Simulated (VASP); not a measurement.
Data:

```
CELL_PARAMETERS angstrom
      0.00000     2.86715     2.86715
      2.86715     0.00000     2.86715
      2.86715     2.86715     0.00000
ATOMIC_POSITIONS crystal
  Zn 0.00000 0.00000 0.00000
  Se 0.25000 0.25000 0.25000
```

The numbers are results of PBE GGA, VASP's PBE PAW potentials (set 64) (plane waves; VASP 6.6.1), not measurements. Numerical set-up: 480 eV cut-off, 8×8×8 Γ-centred mesh, Gaussian smearing of 0.050 eV, potentials Zn Se.

Stress in GPa, positive for a compressed cell; the cube axes lie along x, y and z, and the ions stay on their sites.

| strain | σxx | σyy | σzz |
|---|---|---|---|
| none | 0.15 | 0.15 | 0.15 |
| εxx = +2.0 %, εyy = +2.0 %, εzz = +2.0 % | -2.84 | -2.84 | -2.84 |
| εzz = +1.5 % | -0.51 | -0.51 | -1.03 |
| εxx = -1.0 %, εyy = -1.0 %, εzz = -1.0 % | 2.00 | 2.00 | 2.00 |
| εxx = -2.0 %, εyy = -2.0 % | 2.92 | 2.92 | 2.21 |

Q: Fit C11 and C12 to these rows, and predict the stress for εxx = -3.0 %, εzz = -3.0 %.

A: Least squares on Δσ_i = −C11 ε_i − C12 (ε_j + ε_k) over all components shown gives C11 = 79 GPa and C12 = 43 GPa, and so σxx, σyy, σzz = 3.81, 2.75, 3.81 GPa. The run gave 4.49, 3.42, 4.49 GPa; the difference holds the non-linear terms and numerical noise.

Left out are shears, moved atoms, failed runs and, from the fit, strains over 2.5 %.

The compound is ZnSe in the zinc blende structure.
